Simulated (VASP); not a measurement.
# A slab model of a single sheet of NiS2, part 2 of 3

How does a single sheet of NiS2 behave as a surface?

VASP 6.6.1; PBEsol, spin-polarised from a ferromagnetic start (one magnetic atom a cell); plane waves and PAW (S, Ni).

So far. Step 2 (Surface relaxation): The run ended after 3 ionic steps, 0.017 eV below its first step, once the forces on the free atoms met EDIFFG = -0.03.

### Step 3. Vacuum level and density of states

A static run writes the electrostatic potential without exchange and correlation (LVHAR), which is flat in the vacuum and gives the level to count from. The dipole correction cancels the field that unlike faces would set up across the vacuum.

INCAR reads:

```
SYSTEM = NiS2
PREC = Normal
ENCUT = 300
EDIFF = 1E-06
NELM = 120
ISMEAR = 0
SIGMA = 0.05
LREAL = .FALSE.
ALGO = Fast
GGA = PS
NBANDS = 25
ISPIN = 2
MAGMOM = 0 0 1
LMAXMIX = 4
LORBIT = 11
LWAVE = .FALSE.
LCHARG = .TRUE.
IDIPOL = 3
LDIPOL = .TRUE.
DIPOL = 0.5 0.5 0.5
LVHAR = .TRUE.
LVACPOTAV = .TRUE.
LELF = .TRUE.
NEDOS = 1500
```

POSCAR reads:

```
NiS2
1.0
    3.5162581060      0.0000000000      0.0000000000
   -1.7581290530      3.0451688460      0.0000000000
    0.0000000000      0.0000000000     17.1434411046
S Ni
2 1
Direct
    0.6666666670      0.3333333330      0.5609175193
    0.6666666670      0.3333333330      0.4390824807
    0.3333333330      0.6666666670      0.5000000000
```

KPOINTS reads:

```
Automatic mesh
0
Gamma
9 9 1
0 0 0
```

KPOINTS_OPT reads:

```
Line mode
14
Line-mode
Reciprocal
  0.00000000   0.00000000   0.00000000 GAMMA
  0.50000000   0.00000000   0.00000000 M

  0.50000000   0.00000000   0.00000000 M
  0.33333333   0.33333333   0.00000000 K

  0.33333333   0.33333333   0.00000000 K
  0.00000000   0.00000000   0.00000000 GAMMA
```

Potentials, in the order of the species: S and Ni (PBE family, release 64).

On the command line:

```bash
> mpirun -np 2 vasp_std
```

Output:

```text
[banner, memory and clock lines left out]
running    2 mpi-ranks, on    1 nodes
 distrk:  each k-point on    2 cores,    1 groups
 distr:  one band on    1 cores,    2 groups

 POSCAR found type information on POSCAR S Ni
 POSCAR found :  2 types and       3 ions
 [... a notice as in an earlier step ...]

 LDA part: xc-table for (Slater+PW92), standard interpolation
|                                                                             |
|           W    W    AA    RRRRR   N    N  II  N    N   GGGG   !!!           |
|           W    W   A  A   R    R  NN   N  II  NN   N  G    G  !!!           |
|           W    W  A    A  R    R  N N  N  II  N N  N  G       !!!           |
|           W WW W  AAAAAA  RRRRR   N  N N  II  N  N N  G  GGG   !            |
|           WW  WW  A    A  R   R   N   NN  II  N   NN  G    G                |
|           W    W  A    A  R    R  N    N  II  N    N   GGGG   !!!           |
|                                                                             |
|     The number of bands has been changed from the values supplied in        |
|     The orbitals not found in the WAVECAR file will be initialized with     |
|     random numbers, which is usually adequate. For correlated               |
|     calculations, however, you should redo the groundstate calculation.     |
|     I found NBANDS = 25. Now, NBANDS = 26.                                  |
|                                                                             |

 POSCAR, INCAR and KPOINTS ok, starting setup
 FFT: planning ... GRIDC
 FFT: planning ... GRID_SOFT
 FFT: planning ... GRID
 WAVECAR not read
 entering main loop
       N       E                     dE             d eps       ncg     rms          rms(c)
DAV:   1     0.113949399511E+03    0.11395E+03   -0.58398E+03  1256   0.422E+02
DAV:   2    -0.399897209501E+01   -0.11795E+03   -0.11155E+03  1526   0.140E+02
DAV:   3    -0.160968825964E+02   -0.12098E+02   -0.11878E+02  1586   0.483E+01
DAV:   4    -0.163830412368E+02   -0.28616E+00   -0.28587E+00  1554   0.858E+00
DAV:   5    -0.163892772461E+02   -0.62360E-02   -0.62354E-02  1722   0.115E+00    0.188E+01
RMM:   6    -0.205366646104E+02   -0.41474E+01   -0.20609E+01  1481   0.329E+01    0.257E+01
RMM:   7    -0.155104710309E+02    0.50262E+01   -0.49259E+00  1356   0.158E+01    0.966E+00
RMM:   8    -0.152744838660E+02    0.23599E+00   -0.22198E+00  1516   0.874E+00    0.744E+00
RMM:   9    -0.146109307686E+02    0.66355E+00   -0.68478E-01  1491   0.642E+00    0.159E+00
RMM:  10    -0.146950256935E+02   -0.84095E-01   -0.36031E-02  1552   0.108E+00    0.771E-01
RMM:  11    -0.148273452488E+02   -0.13232E+00   -0.17155E-02  1492   0.556E-01    0.468E-01
RMM:  12    -0.149874215382E+02   -0.16008E+00   -0.26369E-02  1674   0.569E-01    0.292E-01
RMM:  13    -0.151601115422E+02   -0.17269E+00   -0.38468E-02  1794   0.589E-01    0.175E-01
RMM:  14    -0.151920869518E+02   -0.31975E-01   -0.76283E-03  1763   0.248E-01    0.140E-01
RMM:  15    -0.151969720288E+02   -0.48851E-02   -0.16771E-03  1762   0.138E-01    0.837E-02
RMM:  16    -0.151985074928E+02   -0.15355E-02   -0.42384E-04  1779   0.759E-02    0.402E-02
RMM:  17    -0.151991511007E+02   -0.64361E-03   -0.14377E-04  1764   0.436E-02    0.185E-02
RMM:  18    -0.151993887194E+02   -0.23762E-03   -0.57743E-05  1774   0.275E-02    0.649E-03
RMM:  19    -0.151995385417E+02   -0.14982E-03   -0.16316E-05  1701   0.150E-02    0.684E-03
RMM:  20    -0.151996785121E+02   -0.13997E-03   -0.72918E-06  1641   0.949E-03    0.607E-03
RMM:  21    -0.151997540910E+02   -0.75579E-04   -0.50136E-06  1607   0.663E-03    0.344E-03
RMM:  22    -0.151997976026E+02   -0.43512E-04   -0.17500E-06  1568   0.499E-03    0.152E-03
RMM:  23    -0.151998332118E+02   -0.35609E-04   -0.11595E-06  1572   0.354E-03    0.112E-03
RMM:  24    -0.151998387721E+02   -0.55603E-05   -0.20756E-07  1452   0.167E-03    0.814E-04
RMM:  25    -0.151998450521E+02   -0.62800E-05   -0.10836E-07  1459   0.129E-03    0.719E-04
RMM:  26    -0.151998465458E+02   -0.14937E-05   -0.32349E-08  1310   0.788E-04    0.452E-04
RMM:  27    -0.151998472113E+02   -0.66551E-06   -0.10579E-08  1231   0.684E-04
|                                                                             |
|           W    W    AA    RRRRR   N    N  II  N    N   GGGG   !!!           |
|           W    W   A  A   R    R  NN   N  II  NN   N  G    G  !!!           |
|           W    W  A    A  R    R  N N  N  II  N N  N  G       !!!           |
|           W WW W  AAAAAA  RRRRR   N  N N  II  N  N N  G  GGG   !            |
|           WW  WW  A    A  R   R   N   NN  II  N   NN  G    G                |
|           W    W  A    A  R    R  N    N  II  N    N   GGGG   !!!           |
|                                                                             |
|     Did not find any points to average over, which means that no vacuum     |
|     field-free region was found. Please increase the size of  your cell     |
|     in the dimension of the dipole correction to obtain accurate            |
|     workfunction values.                                                    |
|                                                                             |

   1 F= -.15199847E+02 E0= -.15199243E+02  d E =-.120812E-02  mag=    -0.0000
 Start KPOINTS_OPT (optional k-point list driver)
k-point batch [1-12\42]
       N       E                     dE             ncg
DAV:   1    -0.198023069556E+03   -0.27243E+04     1256
DAV:   2    -0.152863096802E+04   -0.13306E+04     1578
DAV:   3    -0.167308542583E+04   -0.14445E+03     1484
DAV:   4    -0.167615620835E+04   -0.30708E+01     1636
DAV:   5    -0.167622053160E+04   -0.64323E-01     1686
DAV:   6    -0.167622203202E+04   -0.15004E-02     1662
DAV:   7    -0.167622209373E+04   -0.61712E-04     1728
DAV:   8    -0.167622209472E+04   -0.98832E-06     1314
[...]
k-point batch [37-42\42]
       N       E                     dE             ncg
DAV:   1     0.261288846605E+04   -0.54079E+03      632
DAV:   2     0.196334587058E+04   -0.64954E+03      798
DAV:   3     0.189316057918E+04   -0.70185E+02      710
DAV:   4     0.189175305722E+04   -0.14075E+01      846
DAV:   5     0.189172634197E+04   -0.26715E-01      828
DAV:   6     0.189172589601E+04   -0.44596E-03      876
DAV:   7     0.189172588069E+04   -0.15315E-04      866
DAV:   8     0.189172588032E+04   -0.37180E-06      638
```

Elapsed: 33 s, on 2 MPI ranks of AMD EPYC 9R45, shared host; peak memory 0.29 GiB; 64 s of CPU time.

Parts of OUTCAR (step 3):

```text
The static configuration has the point symmetry D_3h.

 Found     12 irreducible k-points:

   k-points           NKPTS =     12   k-points in BZ     NKDIM =     12   number of bands    NBANDS=     26

   NELECT =      22.0000    total number of electrons

 E-fermi :  -0.8018

 spin component 1
 k-point     1 :       0.0000    0.0000    0.0000
  band No.  band energies     occupation
    ...
      6      -4.3270      1.00000
      7      -4.3270      1.00000
      8      -2.6099      1.00000
      9      -0.8335      0.81514
     10      -0.8335      0.81505
     11      -0.6605      0.00003
     12      -0.6605      0.00003
     13      -0.5096      0.00000
     14       1.1168      0.00000
     15       2.5393      0.00000
    ...

 k-point     2 :       0.1111    0.0000    0.0000
  band No.  band energies     occupation
    ...
      7      -4.4201      1.00000
      8      -2.6841      1.00000
      9      -1.3311      1.00000
     10      -1.1339      1.00000
     11      -1.0839      1.00000
     12      -0.5905      0.00000
     13      -0.2964      0.00000
     14       1.8298      0.00000
     15       2.7211      0.00000
     16       3.3560      0.00000
    ...

 k-point     3 :       0.2222    0.0000    0.0000
  band No.  band energies     occupation
    ...
      7      -4.6413      1.00000
      8      -2.9278      1.00000
      9      -2.0029      1.00000
     10      -1.9087      1.00000
     11      -1.6239      1.00000
     12      -0.4359      0.00000
     13       0.1469      0.00000
     14       2.6776      0.00000
     15       3.2065      0.00000
     16       3.9164      0.00000
    ...

 k-point     4 :       0.3333   -0.0000    0.0000
  band No.  band energies     occupation
    ...
      7      -4.8645      1.00000
      8      -3.2229      1.00000
      9      -2.5048      1.00000
     10      -2.4491      1.00000
     11      -2.1429      1.00000
     12      -0.2898      0.00000
     13       0.7128      0.00000
     14       2.7473      0.00000
     15       3.7978      0.00000
     16       4.7528      0.00000
    ...

  Total       -0.9270787     -0.9270787     -0.1717993     -0.0000000      0.0000000     -0.0000000
  in kB       -8.0916495     -8.0916495     -1.4994839     -0.0000000      0.0000000     -0.0000000
  external PRESSURE =      -5.8942610 kB  Pullay stress =       0.0000000 kB

 POSITION                                       TOTAL-FORCE (eV/Angst)
 -----------------------------------------------------------------------------------
      1.75813      1.01506      9.61606         0.000000      0.000000     -0.000516
      1.75813      1.01506      7.52738        -0.000000     -0.000000      0.000516
     -0.00000      2.03011      8.57172         0.000000     -0.000000      0.000000
 -----------------------------------------------------------------------------------
    total drift:                                0.000017     -0.000010     -0.000000

  FREE ENERGIE OF THE ION-ELECTRON SYSTEM (eV)
  ---------------------------------------------------
  free  energy   TOTEN  =       -15.1998472113 eV

  energy  without entropy=      -15.1986390943  energy(sigma->0) =      -15.19924315

 vacuum level on the upper side and lower side of the slab         2.897         2.897

 total charge
# of ion       s       p       d       tot
------------------------------------------
    1        1.358   2.251   0.000   3.610
    2        1.358   2.251   0.000   3.610
    3        0.420   0.569   8.468   9.457
--------------------------------------------------
tot          3.137   5.072   8.468  16.677

 magnetization (x)
# of ion       s       p       d       tot
------------------------------------------
    1        0.000   0.000   0.000   0.000
    2        0.000   0.000   0.000   0.000
    3       -0.000  -0.000   0.000   0.000
--------------------------------------------------
tot          0.000   0.000   0.000   0.000

[... 7 parts as in an earlier step ...]

[... 10 further parts left out ...]
```

With spin, VASP writes an ELF for each channel.

Numbers from this step:

```yaml
electronic_cycles: 27
fermi_energy: -0.8018 eV
dos_at_the_fermi_level: 1.026 states/eV/cell
vacuum_levels: 2.897, 2.897 eV
work_functions_of_the_upper_and_lower_face: 3.699, 3.699 eV
```

Both spin channels agree. The electronic bands at the labelled points (eV, zero at the Fermi level; # counts the bands kept):

| point | #6 | #7 | #8 | #9 | #10 | #11 | #12 | #13 |
| --- | --- | --- | --- | --- | --- | --- | --- | --- |
| Γ | -1.81 | -0.03 | -0.03 | 0.14 | 0.14 | 0.29 | 1.92 | 3.33 |
| 0.46 of the way | -2.15 | -1.25 | -1.16 | -0.87 | 0.38 | 0.99 | 3.51 | 4.05 |
| M | -2.51 | -2.15 | -1.90 | -1.69 | 0.60 | 2.02 | 3.45 | 4.75 |
| 0.46 of the way | -2.58 | -2.42 | -2.07 | -1.50 | 0.26 | 2.08 | 4.60 | 5.00 |
| K | -2.64 | -2.58 | -2.37 | -1.43 | -0.01 | 2.18 | 5.33 | 5.93 |
| 0.46 of the way | -2.38 | -1.79 | -1.58 | -1.20 | 0.24 | 1.45 | 4.48 | 5.06 |
| Γ | -1.81 | -0.03 | -0.03 | 0.14 | 0.14 | 0.29 | 1.92 | 3.33 |

Of the projections kept (S, Ni), the largest for each band there; the rest of the weight can lie on other orbitals:

| point | #6 | #7 | #8 | #9 | #10 | #11 | #12 | #13 |
| --- | --- | --- | --- | --- | --- | --- | --- | --- |
| Γ | Ni 0.93 | Ni 0.74 | Ni 0.74 | S 0.67 | S 0.67 | S 0.93 | Ni 0.66 | S 0.96 |
| M | Ni 0.98 | Ni 0.97 | Ni 0.82 | Ni 0.94 | Ni 0.53 | S 0.79 | Ni 0.88 | Ni 0.93 |
| K | Ni 0.99 | Ni 1.00 | Ni 0.91 | Ni 0.97 | Ni 0.74 | S 0.80 | Ni 0.79 | Ni 0.88 |
| Γ | Ni 0.93 | Ni 0.74 | Ni 0.74 | S 0.67 | S 0.67 | S 0.93 | Ni 0.66 | S 0.96 |

The density of states has structure finer than the step of the table below, so its rows give means over 1 eV, whole bins alone (the curve runs from -12.0 to 7.95 eV). Peaks (eV: height): total -5.5: 8.81, -3.8: 8.13, 7.1: 11.8, 7.9: 12.2; S s -5.9: 0.316, 1.8: 0.228, 2.1: 0.229, 3.5: 0.216; S p -6.2: 2.84, -5.5: 3.64, -3.8: 2.39, 0.3: 2.19; Ni s -7.5: 0.533, 3.5: 0.581, 4.2: 0.671, 5.8: 0.677; Ni p -5.5: 0.681, 6.2: 0.392, 7.1: 0.475, 7.9: 1.10.

Means over bins of 0.085 eV. The density of states by energy, zero at the Fermi level; means over each step; values in states/eV/cell:

| energy (eV) | total | S s | S p | Ni s | Ni p | Ni d |
| --- | --- | --- | --- | --- | --- | --- |
| -9 | 0 | 0 | 0 | 0 | 0 | 0 |
| -8 | 0.848 | 0.00107 | 0.299 | 0.137 | 0.0265 | 0.0241 |
| -7 | 1.20 | 0.0114 | 0.466 | 0.0931 | 0.0328 | 0.110 |
| -6 | 3.13 | 0.141 | 1.38 | 0.0619 | 0.113 | 0.347 |
| -5 | 1.90 | 0.00457 | 0.678 | 0.00446 | 0.0951 | 0.523 |
| -4 | 2.88 | 0.00321 | 0.783 | 0 | 0.0781 | 1.34 |
| -3 | 1.05 | 0.00158 | 0.0194 | 0.00765 | 0.00123 | 0.898 |
| -2 | 4.27 | 0.0248 | 0.322 | 0.0387 | 0.0556 | 3.31 |
| -1 | 2.28 | 0.0122 | 0.283 | 0.00851 | 0.0627 | 1.62 |
| 0 | 2.29 | 0.00887 | 0.773 | 0.00119 | 0.0188 | 0.924 |
| 1 | 0.959 | 0.0416 | 0.342 | 0 | 0.00898 | 0.159 |
| 2 | 1.20 | 0.0805 | 0.476 | 0.00702 | 0.00341 | 0.143 |
| 3 | 0.499 | 0.0321 | 0.0212 | 0.0801 | 0.0193 | 0.0241 |
| 4 | 1.90 | 0.0581 | 0.0888 | 0.190 | 0.0644 | 0.0831 |
| 5 | 2.51 | 0.0117 | 0.0900 | 0.0430 | 0.0428 | 0.0674 |
| 6 | 3.17 | 0.0332 | 0.232 | 0.165 | 0.161 | 0.115 |
| 7 | 4.12 | 0.0384 | 0.173 | 0.0268 | 0.179 | 0.0797 |

Zero at the Fermi level. Planar average of the electrostatic potential against height:

| height (Å) | planar average of the electrostatic potential (eV) |
| --- | --- |
| 0.0 | 3.70 |
| 0.5 | 3.70 |
| 1.0 | 3.70 |
| 1.5 | 3.70 |
| 2.0 | 3.70 |
| 2.5 | 3.70 |
| 3.0 | 3.70 |
| 3.5 | 3.70 |
| 4.0 | 3.70 |
| 4.5 | 3.70 |
| 5.0 | 3.69 |
| 5.5 | 3.65 |
| 6.0 | 3.43 |
| 6.5 | 2.26 |
| 7.0 | -4.17 |
| 7.5 | -12.5 |
| 8.0 | -10.8 |
| 8.5 | -11.3 |
| 9.0 | -10.3 |
| 9.5 | -12.7 |
| 10.0 | -7.34 |
| 10.5 | 1.50 |
| 11.0 | 3.26 |
| 11.5 | 3.62 |
| 12.0 | 3.68 |
| 12.5 | 3.70 |
| 13.0 | 3.70 |
| 13.5 | 3.70 |
| 14.0 | 3.70 |
| 14.5 | 3.70 |
| 15.0 | 3.70 |
| 15.5 | 3.70 |
| 16.0 | 3.70 |
| 16.5 | 3.70 |
| 17.0 | 3.70 |

Density of states in the PAW spheres, an atom over height of the layer and energy from the Fermi level.

Ten even steps from '0' (0.00 states/eV) to '9' (3.85 states/eV), each cell a mean:
```
131
010
010
010
050
080
090
090
040
000
010
151
020
010
010
222
212
101
000
000
010
000
```
Columns: height of the layer (Å) from 7.5 to 9.6; rows upwards: energy from the Fermi level (eV) from -7.9 to 0.5.

Valence density in the ca plane at fractional y = 0.333, with atoms of S within 0.2 Å of it. It is the smooth field of the valence electrons, not physical close to the nuclei.

Ten even steps from '0' (0.0 e/Å³) to '9' (1.1 e/Å³), each cell a mean:
```
00000000000000000246643566310000000000000000
00000000000000001599976899720000000000000000
00000000000000002781698924941000000000000000
00000000000000001695887967830000000000000000
00000000000000001379854799520000000000000000
00000000000000000124332343200000000000000000
00000000000000000011222211000000000000000000
00000000000000000001122211000000000000000000
00000000000000000012222222100000000000000000
```
Columns run along c (17.1 Å), rows up along a (3.5 Å). Atoms in or near the plane, at fractional coordinates: S at (0.56, 0.67), S at (0.44, 0.67).

(Part 2 of 3 ends here.)

[Lines on the potential files, build, host, timing and source positions are cut from VASP's logs without a mark.]

[Logs are printed without paths, hosts, clocks, repeated set-up lines and the standing remarks that a program may print on its own settings, such as how far it seeks lower states.]

[Hosts, paths, dates, database ids (printed as entryN), source tags and the programs' standing remarks are cut or masked in the printed files.]

[In band tables of VASP the shares of atoms and orbitals are scaled to a sum of 1 inside the atoms' spheres.]

[Runs that stopped without an error message from VASP are left out.]
